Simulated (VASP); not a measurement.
Level of theory: LDA (Ceperley-Alder, Perdew-Zunger), VASP's LDA PAW potentials (set 64) (plane waves; VASP).

A VASP calculation is set up with these files.

File POSCAR:
```
PbO2
1.0
  4.8042106373   0.0000000000   0.0000000000
  0.0000000000   4.8042106373   0.0000000000
  0.0000000000   0.0000000000   3.3805834299
Pb O
2 4
Cart
  0.0000000000   0.0000000000   0.0000000000
  2.4021053186   2.4021053186   1.6902917150
  1.4747659656   1.4747659656   0.0000000000
  3.8768712843   0.9273393530   1.6902917150
  0.9273393530   3.8768712843   1.6902917150
  3.3294446717   3.3294446717   0.0000000000
```

INCAR:
```
ISIF = 3   # ions, shape and volume
LCHARG = .False.
PSTRESS = 100
PREC = Accurate
LASPH = .True.   # aspherical one-centre terms
ALGO = Normal   # blocked Davidson
SIGMA = 0.05   # width (eV)
IBRION = 2   # conjugate gradients
EDIFF = 1E-6   # SCF stop (eV)
EDIFFG = -0.02
NSW = 40
LWAVE = .False.
LREAL = .False.   # projection in real space or not
ISMEAR = 0   # Gaussian
SYSTEM = PbO2
LMAXMIX = 4
NELM = 100   # most electronic steps
ENCUT = 620   # plane-wave cut-off (eV)
```

### KPOINTS
```
Automatic
0
Gamma
  5 5 7
```

POTCAR, in this order: Pb_d O (LDA.64 set). Program: vasp_std.

The run wrote:

### OSZICAR
```
       N       E                     dE             d eps       ncg     rms          rms(c)
DAV:   1     0.733214070891E+03    0.73321E+03   -0.29382E+04  1496   0.235E+03
DAV:   2     0.628902908998E+02   -0.67032E+03   -0.64680E+03  1614   0.605E+02
DAV:   3    -0.376784717564E+02   -0.10057E+03   -0.98145E+02  1870   0.246E+02
DAV:   4    -0.422340607048E+02   -0.45556E+01   -0.45348E+01  1837   0.546E+01
DAV:   5    -0.424057792267E+02   -0.17172E+00   -0.17167E+00  2033   0.101E+01    0.140E+01
DAV:   6    -0.366149268886E+02    0.57909E+01   -0.24651E+01  2316   0.606E+01    0.424E+00
DAV:   7    -0.366066793679E+02    0.82475E-02   -0.18055E+00  1650   0.102E+01    0.265E+00
DAV:   8    -0.365485120081E+02    0.58167E-01   -0.50920E-01  2357   0.772E+00    0.118E+00
DAV:   9    -0.365188306144E+02    0.29681E-01   -0.11913E-01  2383   0.471E+00    0.136E-01
DAV:  10    -0.365196392915E+02   -0.80868E-03   -0.95209E-03  1751   0.648E-01    0.652E-02
DAV:  11    -0.365196391385E+02    0.15300E-06   -0.25118E-04  2134   0.138E-01    0.284E-02
DAV:  12    -0.365196315916E+02    0.75469E-05   -0.15350E-05  2244   0.672E-02    0.157E-02
DAV:  13    -0.365196288631E+02    0.27285E-05   -0.15995E-05  2145   0.511E-02    0.977E-04
DAV:  14    -0.365196290465E+02   -0.18338E-06   -0.19319E-06  1235   0.117E-02
   1 F= -.31649672E+02 E0= -.31649602E+02  d E =-.316497E+02
```

### OUTCAR
```
------------------------ aborting loop because EDIFF is reached ----------------------------------------
  FORCE on cell =-STRESS in cart. coord.  units (eV):
  Direction    XX          YY          ZZ          XY          YZ          ZX
  --------------------------------------------------------------------------------------
  Total        4.7715858      4.7715858      4.7684654      0.0000000      0.0000000      0.0000000
  in kB       97.9800338     97.9800338     97.9159584      0.0000000      0.0000000      0.0000000
  external PRESSURE =      -2.0413247 kB  Pullay stress =     100.0000000 kB
  volume of cell :       78.03
      direct lattice vectors                 reciprocal lattice vectors
     4.804210637  0.000000000  0.000000000     0.208150740  0.000000000  0.000000000
     0.000000000  4.804210637  0.000000000     0.000000000  0.208150740  0.000000000
     0.000000000  0.000000000  3.380583430     0.000000000  0.000000000  0.295806928
 POSITION                                       TOTAL-FORCE (eV/Angst)
 -----------------------------------------------------------------------------------
      0.00000      0.00000      0.00000        -0.000000      0.000000      0.000000
      2.40211      2.40211      1.69029        -0.000000      0.000000      0.000000
      1.47477      1.47477      0.00000         0.007288      0.007288     -0.000000
      3.87687      0.92734      1.69029         0.007288     -0.007288      0.000000
      0.92734      3.87687      1.69029        -0.007288      0.007288     -0.000000
      3.32944      3.32944      0.00000        -0.007288     -0.007288      0.000000
 -----------------------------------------------------------------------------------
    total drift:                                0.000000      0.000000     -0.000000
  FREE ENERGIE OF THE ION-ELECTRON SYSTEM (eV)
  ---------------------------------------------------
  free  energy   TOTEN  =       -36.5196290465 eV

  energy  without entropy=      -36.5194900661  energy(sigma->0) =      -36.51955956
  enthalpy is  TOTEN    =       -31.6496717052 eV   P V=        4.8699573413

 reached required accuracy - stopping structural energy minimisation
```
(Selected blocks of OUTCAR.)

The compound is PbO2 in the rutile structure. It was relaxed first under an external pressure of 10 GPa.
